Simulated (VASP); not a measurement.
# Li4Al6Si5H2O22 in VASP: electric field gradients with PBE

Aim: the electric field gradients of Li4Al6Si5H2O22 with PBE.

Everything below comes from runs of VASP 6.6.1. Logs are shortened: lines on timing, memory, paths and dates and some standing lists are left out, and cuts for length are marked.

## Step 1: The cell of the first run

The cell holds a disordered packing, 39 atoms: a = 7.668 Å, b = 7.377 Å, c = 8.004 Å, α = 94.41°, β = 92.30°, γ = 92.79°.

## Step 2: Electric field gradients, PBE

File INCAR:

```
SYSTEM = Li4Al6Si5H2O22
PREC = Accurate
ENCUT = 520
EDIFF = 1E-8
ISMEAR = 0
SIGMA = 0.01
LREAL = Auto
LASPH = .TRUE.
NELM = 100
ALGO = Normal
ISIF = 2
LWAVE = .FALSE.
LCHARG = .FALSE.
GGA = PE
LEFG = .TRUE.
ISYM = 0
NBANDS = 117
```

File KPOINTS:

```
regular mesh
0
G
  2 2 2
  0 0 0
```

File POSCAR:

```
Li4Al6Si5H2O22
1.0
    7.6644378100     -0.1861585900     -0.1608475200
   -0.1861585900      7.3688324700     -0.2974288100
   -0.1608475200     -0.2974288100      7.9968145600
Si Al Li H O
5 6 4 2 22
Direct
    0.8552348800      0.6775209800      1.0127132100
    0.7305507700      0.9565230100      0.4053996500
    0.0880137800      0.8070709800      0.5344036900
    0.8781209300      0.0979959800      0.0775723100
    0.3193410600      0.9261271000      0.8560870600
    0.5541286100      0.3047531800      0.5049342200
    0.1636467600      0.4085452200      0.6352756500
    0.1931973200      0.7404271000      0.2000274600
    0.5421816900      0.5880776700      0.2260171400
    0.8358902300      0.3548347200      0.7837963600
    0.5079765900      0.5787182900      0.8248913800
    0.2703498700      0.3166702300      0.9654666500
    0.1766787500      0.3699704600      0.2823352200
    0.6124832000      0.0442499000      0.7916339900
    0.8582916200      0.5596693900      0.3965553600
    0.2743615200      0.1434136700      0.4679774500
    0.1632061400      0.0643197900      0.0915049000
    0.8153772300      0.0903454300      0.2692638600
    0.2442029000      0.8775465200      0.0389388900
   -0.0169680200      0.2639208600      0.6483038000
    0.5935882500      0.8085836700      0.3099266000
    0.4871051100      0.8077032900      0.7953520900
    0.1532014100      0.8856578400      0.7194601400
    0.0886617800      0.1767918300      0.1028070400
    0.3178991500      0.5448162300      0.1867476000
    0.7784877500      0.2215966400      0.9502909400
    0.1982752300      0.8919662300      0.3859553400
    0.6332196000      0.0907780900      0.5397779700
    0.8522580200      0.8935462900      0.9838103200
    0.0986329400      0.5817507600      0.5039369600
    0.3931082600      0.1322058800      0.8686057500
    0.6448379300      0.5932829000      0.0227076900
    0.6346597200      0.4319628500      0.3492241400
    0.3103247900      0.2756354900      0.4826628800
    0.9671603500      0.6467714700      0.1845766800
    0.2982710500      0.4843870200      0.8058274600
    0.8768752400      0.8404728400      0.5042760100
    0.9314165100      0.5688543800      0.8542923500
    0.6316080800      0.4294838200      0.6951207800
```

Potentials or basis: VASP PAW PBE potentials, release 64 (Si, Al, Li_sv, H, O).

Started as:

```
cat potpaw_PBE.64/Si/POTCAR potpaw_PBE.64/Al/POTCAR potpaw_PBE.64/Li_sv/POTCAR potpaw_PBE.64/H/POTCAR potpaw_PBE.64/O/POTCAR > POTCAR
mpirun -np 1 vasp_std > vasp.out
```

OUTCAR:

```text
SYSTEM = Li4Al6Si5H2O22
   PREC = Accurate
   ENCUT = 520
   EDIFF = 1E-8
   ISMEAR = 0
   LREAL = Auto
   LASPH = .TRUE.
   NELM = 100
   ISIF = 2
   GGA = PE
   ISYM = 0

 ion  position               nearest neighbor table
   1  0.855  0.678  0.013-  38 1.59  35 1.63  29 1.63  32 1.71  10 2.88   8 2.94  11 3.03   9 3.08
                             4 3.10
   2  0.731  0.957  0.405-  21 1.60  28 1.63  37 1.66  18 1.66   6 3.03   4 3.13   9 3.22
   3  0.088  0.807  0.534-  23 1.60  27 1.63  37 1.66  30 1.67  15 2.62   8 2.84   5 3.11   7 3.18

   4  0.878  0.098  0.078-  26 1.61  18 1.63  29 1.63  24 1.69   1 3.10   2 3.13  10 3.15
   5  0.319  0.926  0.856-  31 1.59  23 1.65  19 1.65  22 1.66  14 2.46  11 3.00   3 3.11
   6  0.554  0.305  0.505-  33 1.73  28 1.76  39 1.78  34 1.87   2 3.03  10 3.03   9 3.18  11 3.18
                             7 3.32
   7  0.164  0.409  0.635-  20 1.72  36 1.72  30 1.79  34 1.94  13 2.82  10 2.85  12 2.88  11 3.15
                             3 3.18   6 3.32
   8  0.193  0.740  0.200-  19 1.74  25 1.77  27 1.79  35 1.83   3 2.84  13 2.86   1 2.94   9 2.96

   9  0.542  0.588  0.226-  33 1.73  21 1.73  25 1.75  32 1.84  15 2.76   8 2.96   1 3.08   6 3.18
                            11 3.21   2 3.22
  10  0.836  0.355  0.784-  20 1.72  38 1.75  26 1.77  39 1.82  14 2.80   7 2.85   1 2.88   6 3.03
                            11 3.09   4 3.15
  11  0.508  0.579  0.825-  36 1.72  22 1.74  39 1.79  32 1.86  12 2.91   5 3.00   1 3.03  10 3.09
                             7 3.15   6 3.18   9 3.21
  12  0.270  0.317  0.965-  31 1.83  36 1.86  24 2.09   7 2.88  11 2.91
  13  0.177  0.370  0.282-  25 1.87  24 2.02  34 2.05   7 2.82   8 2.86
  14  0.612  0.044  0.792-  31 1.94  22 1.95  28 2.08  26 2.10   5 2.46  10 2.80
  15  0.858  0.560  0.397-  33 1.93  30 2.00  35 2.05  37 2.18   3 2.62   9 2.76
  16  0.274  0.143  0.468-  34 1.00
  17  0.163  0.064  0.092-  24 1.03
  18  0.815  0.090  0.269-   4 1.63   2 1.66
  19  0.244  0.878  0.039-   5 1.65   8 1.74
  20  0.983  0.264  0.648-   7 1.72  10 1.72
  21  0.594  0.809  0.310-   2 1.60   9 1.73
  22  0.487  0.808  0.795-   5 1.66  11 1.74  14 1.95
  23  0.153  0.886  0.719-   3 1.60   5 1.65
  24  0.089  0.177  0.103-  17 1.03   4 1.69  13 2.02  12 2.09
  25  0.318  0.545  0.187-   9 1.75   8 1.77  13 1.87
  26  0.778  0.222  0.950-   4 1.61  10 1.77  14 2.10
  27  0.198  0.892  0.386-   3 1.63   8 1.79
  28  0.633  0.091  0.540-   2 1.63   6 1.76  14 2.08
  29  0.852  0.894  0.984-   1 1.63   4 1.63
  30  0.099  0.582  0.504-   3 1.67   7 1.79  15 2.00
  31  0.393  0.132  0.869-   5 1.59  12 1.83  14 1.94
[... 1081 lines left out ...]
  -------------------------------------------------------------------------------------
  Total        6.1780811      6.3264933      6.1681060     -0.0033016     -0.1141479     -0.0280574
  in kB       21.9729583     22.5008011     21.9374808     -0.0117426     -0.4059783     -0.0997891
  external PRESSURE =      22.1370801 kB  Pullay stress =       0.0000000 kB

 VOLUME and BASIS-vectors are now :
 -----------------------------------------------------------------------------
  energy-cutoff  :      520.00
  volume of cell :      450.48
      direct lattice vectors                 reciprocal lattice vectors
     7.664437810 -0.186158590 -0.160847520     0.130613355  0.003410842  0.002754011
    -0.186158590  7.368832470 -0.297428810     0.003410842  0.135999814  0.005126902
    -0.160847520 -0.297428810  7.996814560     0.002754011  0.005126902  0.125295873

 POSITION                                       TOTAL-FORCE (eV/Angst)
 -----------------------------------------------------------------------------------
      6.42672      4.82955     -0.23741        -0.044595      0.028574     -0.005386
      5.35599      6.79188      2.83990         0.018562      0.043497      0.044524
      0.43838      5.77184      4.01932        -0.051154     -0.005268      0.031239
      6.69958      0.53557      0.44994        -0.025275      0.027744     -0.009357
      2.13746      6.51040      6.51915        -0.045540     -0.045451      0.033405
      4.10913      1.99234      3.85809         0.004051      0.011473      0.012027
[... 31 lines left out ...]
      6.89548      3.76431      6.51261         0.025850     -0.029129     -0.040155
      4.64916      2.84047      5.32942        -0.025969     -0.001186      0.010583
 -----------------------------------------------------------------------------------
    total drift:                               -0.005848      0.000236      0.003623

  FREE ENERGIE OF THE ION-ELECTRON SYSTEM (eV)
  ---------------------------------------------------
  free  energy   TOTEN  =      -273.6641770882 eV

  energy  without entropy=     -273.6641770882  energy(sigma->0) =     -273.66417709

 Electric field gradients (V/A^2)
---------------------------------------------------------------------
 ion       V_xx      V_yy      V_zz      V_xy      V_xz      V_yz
---------------------------------------------------------------------
   1      23.079    -2.629   -20.450    15.408    -5.584   -18.205
   2       4.443    -8.817     4.375    -1.507    -1.870   -18.697
   3      11.253    12.179   -23.432    -7.569    -0.176    -0.389
   4      15.596     1.410   -17.006    -1.663   -11.875    20.009
   5       9.173   -25.392    16.220   -16.266     3.747    -4.097
   6      20.278   -14.645    -5.633    -4.515    -1.438    17.982
[... 31 lines left out ...]
  38     -20.525    12.709     7.817    -4.924   -24.689    34.530
  39       5.286    -8.102     2.815   -33.713    19.351    27.850
---------------------------------------------------------------------

 Electric field gradients after diagonalization (V/A^2)
 (convention: |V_zz| > |V_xx| > |V_yy|)
----------------------------------------------------------------------
 ion       V_xx      V_yy      V_zz     asymmetry (V_yy - V_xx)/ V_zz
----------------------------------------------------------------------
   1     -32.048    -1.543    33.591       0.908
   2      17.638     4.610   -22.248       0.586
   3      19.300     4.138   -23.438       0.647
   4      23.628     8.001   -31.629       0.494
   5      20.984    10.983   -31.966       0.313
   6      21.581     7.243   -28.824       0.497
[... 31 lines left out ...]
  38     -39.627   -11.336    50.963       0.555
  39      33.483    21.943   -55.426       0.208
----------------------------------------------------------------------

           NMR quadrupolar parameters

 Cq : quadrupolar parameter    Cq=e*Q*V_zz/h
 eta: asymmetry parameters     (V_yy - V_xx)/ V_zz
 Q  : nuclear electric quadrupole moment in mb (millibarn)
----------------------------------------------------------------------
 ion       Cq(MHz)       eta       Q (mb)
----------------------------------------------------------------------
   1       0.081       0.908       1.000
   2      -0.054       0.586       1.000
   3      -0.057       0.647       1.000
   4      -0.076       0.494       1.000
   5      -0.077       0.313       1.000
   6      -0.070       0.497       1.000
[... 31 lines left out ...]
  38       0.123       0.555       1.000
  39      -0.134       0.208       1.000
----------------------------------------------------------------------
```

It took 14 min on 1 thread of AMD EPYC 7R43 (Zen 3), shared host; peak memory 0.59 GiB.

Results:

- Free energy: -273.6642 eV
- Largest force: 0.110 eV/Å
- Band gap on the k mesh: 3.96 eV
- Largest electric field gradient by atom: Si +33.6, -22.2, -23.4, -31.6, -32.0; Al -28.8, -47.0, +19.7, +27.8, -23.5, +40.4; Li +2.0, +1.4, -1.3 (each value once); H +31.4, +21.0; O +95.7, +65.8, +31.4, +67.7, +62.2, +90.7, -91.4, -34.8, +71.9, -53.3, +58.8, +87.2, +64.5, +38.9, -78.4, +40.2, +96.7, -54.4, +50.1, +92.0, +51.0, -55.4 V/Å²

Forces on the atoms (eV/Å):
```
Si  -0.045  0.029 -0.005
Si   0.019  0.043  0.045
Si  -0.051 -0.005  0.031
Si  -0.025  0.028 -0.009
Si  -0.046 -0.045  0.033
Al   0.004  0.011  0.012
Al   0.005  0.002 -0.050
Al   0.003  0.023 -0.019
Al   0.007  0.008 -0.006
Al  -0.021 -0.005 -0.027
Al   0.040 -0.020  0.000
Li  -0.023 -0.002  0.043
Li  -0.003 -0.004  0.014
Li   0.008  0.005 -0.006
Li   0.006  0.010  0.006
H   -0.027 -0.101 -0.034
H    0.056 -0.032 -0.011
O   -0.008 -0.022  0.009
O   -0.021 -0.011  0.023
O    0.028  0.014  0.004
O   -0.016 -0.049 -0.034
O    0.005 -0.007 -0.014
O    0.039 -0.013  0.009
O   -0.024  0.000  0.005
O    0.014  0.016  0.000
O    0.028  0.025 -0.050
O    0.024  0.008 -0.051
O   -0.036  0.012  0.013
O    0.000 -0.018  0.016
O    0.017 -0.034  0.013
O    0.020  0.091 -0.005
O   -0.033 -0.007  0.015
O   -0.037 -0.012  0.003
O    0.037  0.091  0.028
O    0.039 -0.005  0.066
O   -0.016 -0.008 -0.008
O    0.034  0.013 -0.028
O    0.026 -0.029 -0.040
O   -0.026 -0.001  0.011
```

Electric field gradients, principal values (V/Å²):
```csv
atom,least,middle,greatest (by size)
1 Si,-1.543,-32.048,33.591
2 Si,4.610,17.638,-22.248
3 Si,4.138,19.300,-23.438
4 Si,8.001,23.628,-31.629
5 Si,10.983,20.984,-31.966
6 Al,7.243,21.581,-28.824
7 Al,0.927,46.045,-46.972
8 Al,-2.604,-17.125,19.729
9 Al,-10.785,-17.045,27.830
10 Al,0.991,22.556,-23.547
11 Al,-15.533,-24.900,40.433
12 Li,-0.196,-1.805,2.001
13 Li,-0.082,-1.292,1.374
14 Li,0.217,1.122,-1.339
15 Li,0.343,0.936,-1.279
16 H,-14.615,-16.765,31.381
17 H,-9.240,-11.773,21.013
18 O,-41.864,-53.788,95.652
19 O,-9.221,-56.561,65.782
20 O,-7.150,-24.295,31.445
21 O,-25.379,-42.365,67.744
22 O,-14.780,-47.419,62.199
23 O,-37.159,-53.504,90.663
24 O,9.717,81.650,-91.367
25 O,6.078,28.690,-34.769
26 O,-29.409,-42.535,71.945
27 O,4.762,48.546,-53.308
28 O,-4.337,-54.488,58.825
29 O,-34.551,-52.679,87.230
30 O,-18.474,-46.041,64.514
31 O,-15.435,-23.487,38.922
32 O,14.909,63.528,-78.437
33 O,-5.000,-35.179,40.180
34 O,-10.995,-85.689,96.684
35 O,1.820,52.601,-54.421
36 O,-1.489,-48.596,50.085
37 O,-34.096,-57.889,91.985
38 O,-11.336,-39.627,50.963
39 O,21.943,33.483,-55.426
```

Caveat: the k points lie up to 0.43 Å⁻¹ apart; the cutoff is under 1.25 times the usual one of these potentials, so pressure, stress and relaxed cells hold a basis-set (Pulay) error; without QUAD_EFG the Cq values of the log hold for a quadrupole moment of 1 mb, not for the nuclei.
